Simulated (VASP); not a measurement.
Computed with r2SCAN meta-GGA, VASP's PBE PAW potentials (set 64) (plane waves; VASP 6.6.1).

VASP input:

File POSCAR:
```
C
1.0
  0.0000000000   2.1264427739   3.5238871527
  1.2287963187   0.0000000000   3.5238871527
  1.2287963187   2.1264427739   0.0000000000
C
2
direct
  0.1665873483   0.8334126517   0.1665873483
  0.8334126517   0.1665873483   0.8334126517
```

### INCAR
```
! general
SYSTEM   =  C
PREC     =  Accurate
ENCUT    =  520
LREAL    =  F
LASPH    =  T

! electronic loop
EDIFF    =  1E-6
NELM     =  100
ALGO     =  Normal
LMIXTAU  =  T

! smearing
ISMEAR   =  0
SIGMA    =  0.05

! functional
METAGGA  =  R2SCAN

! ions
IBRION   =  2
NSW      =  60
ISIF     =  3
EDIFFG   =  -0.01

! output
LWAVE    =  F
LCHARG   =  F
```

### KPOINTS
```
Regular mesh
0
G
12 12 12
0 0 0
```

POTCAR, in this order: C (PBE.64 set). Program: vasp_std.

What VASP printed:

### OSZICAR
```
       N       E                     dE             d eps       ncg     rms          rms(c)
DAV:   1    -0.323388098253E+01   -0.32339E+01   -0.43604E+03  4624   0.904E+02
DAV:   2    -0.225594736655E+02   -0.19326E+02   -0.18596E+02  6904   0.116E+02
DAV:   3    -0.227711123271E+02   -0.21164E+00   -0.21155E+00  5440   0.141E+01
DAV:   4    -0.227718157766E+02   -0.70345E-03   -0.70345E-03  7536   0.804E-01
DAV:   5    -0.227718159505E+02   -0.17390E-06   -0.17389E-06  5456   0.105E-02    0.586E+00
DAV:   6    -0.198716581466E+02    0.29002E+01   -0.82192E-01  5624   0.747E+00    0.449E+00
DAV:   7    -0.193421790647E+02    0.52948E+00   -0.88049E-01  5840   0.719E+00    0.599E-01
DAV:   8    -0.197849287274E+02   -0.44275E+00   -0.26174E-01  4616   0.503E+00    0.109E+00
DAV:   9    -0.198380769915E+02   -0.53148E-01   -0.66309E-02  4576   0.266E+00    0.424E-01
DAV:  10    -0.198679873399E+02   -0.29910E-01   -0.10025E-02  4976   0.120E+00    0.142E-01
DAV:  11    -0.198625767775E+02    0.54106E-02   -0.36595E-03  4776   0.808E-01    0.473E-02
DAV:  12    -0.198706091449E+02   -0.80324E-02   -0.14478E-03  4544   0.477E-01    0.266E-02
DAV:  13    -0.198712012658E+02   -0.59212E-03   -0.46999E-04  4640   0.279E-01    0.228E-02
DAV:  14    -0.198711993039E+02    0.19620E-05   -0.99356E-06  6952   0.410E-02    0.206E-02
DAV:  15    -0.198712887675E+02   -0.89464E-04   -0.99155E-06  4552   0.430E-02    0.554E-03
DAV:  16    -0.198713141678E+02   -0.25400E-04   -0.10631E-05  4584   0.417E-02    0.203E-03
DAV:  17    -0.198713150183E+02   -0.85049E-06   -0.19016E-07  5144   0.560E-03
   1 F= -.19871315E+02 E0= -.19871249E+02  d E =-.198713E+02
       N       E                     dE             d eps       ncg     rms          rms(c)
DAV:   1    -0.198708020170E+02    0.51215E-03   -0.43313E-02  5520   0.201E+00    0.898E-02
DAV:   2    -0.198707976717E+02    0.43454E-05   -0.53303E-04  6648   0.254E-01    0.577E-02
DAV:   3    -0.198706410041E+02    0.15667E-03   -0.26484E-04  4656   0.179E-01    0.140E-02
DAV:   4    -0.198707292755E+02   -0.88271E-04   -0.85373E-05  4544   0.118E-01    0.795E-03
DAV:   5    -0.198707427617E+02   -0.13486E-04   -0.38658E-06  5432   0.235E-02    0.412E-03
DAV:   6    -0.198707432558E+02   -0.49412E-06   -0.85286E-07  5136   0.114E-02
   2 F= -.19870743E+02 E0= -.19870689E+02  d E =0.571762E-03
       N       E                     dE             d eps       ncg     rms          rms(c)
DAV:   1    -0.198714144542E+02   -0.67169E-03   -0.24402E-02  5576   0.152E+00    0.678E-02
DAV:   2    -0.198714122066E+02    0.22476E-05   -0.29513E-04  6584   0.190E-01    0.434E-02
DAV:   3    -0.198713222190E+02    0.89988E-04   -0.15412E-04  4632   0.138E-01    0.105E-02
DAV:   4    -0.198713774883E+02   -0.55269E-04   -0.50149E-05  4496   0.909E-02    0.590E-03
DAV:   5    -0.198713845846E+02   -0.70963E-05   -0.21878E-06  5680   0.173E-02    0.308E-03
DAV:   6    -0.198713847055E+02   -0.12082E-06   -0.49868E-07  4976   0.869E-03
   3 F= -.19871385E+02 E0= -.19871316E+02  d E =-.696871E-04
       N       E                     dE             d eps       ncg     rms          rms(c)
DAV:   1    -0.198713616446E+02    0.22940E-04   -0.17242E-03  5336   0.415E-01    0.131E-02
DAV:   2    -0.198713621793E+02   -0.53468E-06   -0.17396E-05  6632   0.462E-02    0.982E-03
DAV:   3    -0.198713563645E+02    0.58148E-05   -0.68833E-06  4760   0.304E-02    0.268E-03
DAV:   4    -0.198713610304E+02   -0.46660E-05   -0.30221E-06  4576   0.232E-02    0.991E-04
DAV:   5    -0.198713615758E+02   -0.54540E-06   -0.12273E-07  3936   0.458E-03
   4 F= -.19871362E+02 E0= -.19871294E+02  d E =0.231296E-04
       N       E                     dE             d eps       ncg     rms          rms(c)
DAV:   1    -0.198713867669E+02   -0.25736E-04   -0.89595E-04  5376   0.300E-01    0.937E-03
DAV:   2    -0.198713886658E+02   -0.18989E-05   -0.89011E-06  6592   0.333E-02    0.708E-03
DAV:   3    -0.198713849089E+02    0.37569E-05   -0.34721E-06  4808   0.216E-02    0.208E-03
DAV:   4    -0.198713883484E+02   -0.34395E-05   -0.14355E-06  4624   0.160E-02    0.712E-04
DAV:   5    -0.198713883514E+02   -0.30258E-08   -0.51752E-08  2472   0.292E-03
   5 F= -.19871388E+02 E0= -.19871320E+02  d E =-.364596E-05
```

### OUTCAR
```
------------------------ aborting loop because EDIFF is reached ----------------------------------------
  FORCE on cell =-STRESS in cart. coord.  units (eV):
  Direction    XX          YY          ZZ          XY          YZ          ZX
  --------------------------------------------------------------------------------------
  Total       -0.0037186      0.0008227     -0.0031732     -0.0000000      0.0000000      0.0000000
  in kB       -0.3231347      0.0714850     -0.2757379     -0.0000000      0.0000000      0.0000000
  external PRESSURE =      -0.1757959 kB  Pullay stress =       0.0000000 kB
  volume of cell :       18.44
      direct lattice vectors                 reciprocal lattice vectors
    -0.000000000  2.128144192  3.523773017    -0.406722056  0.234946486  0.141893362
     1.229340756  0.000000000  3.523773017     0.406722056 -0.234946486  0.141893362
     1.229340756  2.128144192  0.000000000     0.406722056  0.234946486 -0.141893362
 POSITION                                       TOTAL-FORCE (eV/Angst)
 -----------------------------------------------------------------------------------
      1.22934      0.70943      3.52377         0.000000      0.000785      0.000000
      1.22934      3.54686      3.52377         0.000000     -0.000785      0.000000
 -----------------------------------------------------------------------------------
    total drift:                               -0.000000     -0.000000      0.000000
  FREE ENERGIE OF THE ION-ELECTRON SYSTEM (eV)
  ---------------------------------------------------
  free  energy   TOTEN  =       -19.8713883514 eV

  energy  without entropy=      -19.8712521543  energy(sigma->0) =      -19.87132025

 reached required accuracy - stopping structural energy minimisation
```
(Selected blocks of OUTCAR.)

File CONTCAR:
```
C
   1.00000000000000
    -0.0000000000000000    2.1281441922326811    3.5237730165145216
     1.2293407557074485    0.0000000000000000    3.5237730165145216
     1.2293407557074485    2.1281441922326811    0.0000000000000000
  C
     2
Direct
     0.1666773629650760    0.8333226370349240    0.1666773629650760
     0.8333226370349240    0.1666773629650760    0.8333226370349240
```

The structure comes from a measured C entry (Fmmm) of the Crystallography Open Database, whose conditions weren't checked. It is graphite with neighbouring layers shifted by half an in-plane lattice vector, a saddle point between stable AB stackings that symmetry holds in place. This run relaxes it without a dispersion correction, which leaves the layers too weakly bound: their spacing is 3.52 Å, against 3.35 Å in the entry. Symmetry was kept, so distortions that lower it aren't found. The start is the result of an earlier pass.
